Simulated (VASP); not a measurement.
Computed with PBE GGA with D3 dispersion (Becke-Johnson damping), VASP's PBE PAW potentials (set 64) (plane waves; VASP).

VASP ran on this input.

### KPOINTS
```
Automatic mesh
0
Gamma
10 10 10
0 0 0
```

File POSCAR:
```
Yb
1
    0.0000000000     2.6422093029     2.6422093029
    2.6422093029     0.0000000000     2.6422093029
    2.6422093029     2.6422093029     0.0000000000
Yb
1
Direct
  0.0000000000   0.0000000000   0.0000000000
```

**INCAR**
```
ALGO  =  Normal
EDIFF  =  1E-7
ENCUT  =  520
GGA  =  PE
ISIF  =  2
ISMEAR  =  -5
IVDW  =  12
LASPH  =  .TRUE.
LCHARG  =  .TRUE.
LMAXMIX  =  6
LORBIT  =  11
LREAL  =  .FALSE.
LWAVE  =  .FALSE.
NEDOS  =  601
NELM  =  100
PREC  =  Accurate
SYSTEM  =  Yb
```

POTCAR, in this order: Yb_2 (PBE.64 set). Program: vasp_std.

Output

### OSZICAR
```
       N       E                     dE             d eps       ncg     rms          rms(c)
DAV:   1     0.249995245858E+01    0.25000E+01   -0.42758E+03   784   0.861E+02
DAV:   2    -0.140918945034E+01   -0.39091E+01   -0.38951E+01   888   0.484E+01
DAV:   3    -0.143765861546E+01   -0.28469E-01   -0.28469E-01  1024   0.461E+00
DAV:   4    -0.143773218640E+01   -0.73571E-04   -0.73571E-04  1024   0.200E-01
DAV:   5    -0.143773221137E+01   -0.24973E-07   -0.24973E-07  1000   0.428E-03    0.830E+00
DAV:   6    -0.144665329646E+01   -0.89211E-02   -0.10185E-03   928   0.301E-01    0.497E+00
DAV:   7    -0.145174871503E+01   -0.50954E-02   -0.22171E-03   936   0.463E-01    0.478E-02
DAV:   8    -0.145174216882E+01    0.65462E-05   -0.44306E-05   832   0.663E-02    0.183E-02
DAV:   9    -0.145174276299E+01   -0.59416E-06   -0.61411E-06  1040   0.245E-02    0.313E-03
DAV:  10    -0.145174202112E+01    0.74186E-06   -0.17427E-06   752   0.106E-02    0.248E-03
DAV:  11    -0.145174208943E+01   -0.68308E-07   -0.76458E-08   648   0.251E-03
   1 F= -.17493372E+01 E0= -.17493372E+01  d E =0.000000E+00
```

File OUTCAR:
```
------------------------ aborting loop because EDIFF is reached ----------------------------------------
 Edisp (eV)   -0.29760
  FORCE on cell =-STRESS in cart. coord.  units (eV):
  Direction    XX          YY          ZZ          XY          YZ          ZX
  --------------------------------------------------------------------------------------
  Total      -0.00286    -0.00286    -0.00286     0.00000     0.00000     0.00000
  in kB      -0.12405    -0.12405    -0.12405     0.00000     0.00000     0.00000
  external pressure =       -0.12 kB  Pullay stress =        0.00 kB
  volume of cell :       36.89
      direct lattice vectors                 reciprocal lattice vectors
     0.000000000  2.642209303  2.642209303    -0.189235576  0.189235576  0.189235576
     2.642209303  0.000000000  2.642209303     0.189235576 -0.189235576  0.189235576
     2.642209303  2.642209303  0.000000000     0.189235576  0.189235576 -0.189235576
 POSITION                                       TOTAL-FORCE (eV/Angst)
 -----------------------------------------------------------------------------------
      0.00000      0.00000      0.00000         0.000000     -0.000000      0.000000
 -----------------------------------------------------------------------------------
    total drift:                               -0.000000     -0.000000     -0.000000
  FREE ENERGIE OF THE ION-ELECTRON SYSTEM (eV)
  ---------------------------------------------------
  free  energy   TOTEN  =        -1.7493371663 eV

  energy  without entropy=       -1.7493371663  energy(sigma->0) =       -1.74933717

 total charge

# of ion       s       p       d       tot
------------------------------------------
    1        0.496   6.275   0.337   7.108
```
(Selected blocks of OUTCAR.)

The 4f electrons are frozen in the core of the lanthanide potential, so the 4f levels are missing from the bands. In divalent Yb this shell is full and carries no magnetic moment.

The compound is Yb in the fcc structure. It was relaxed first, which changed the volume by -10 %.
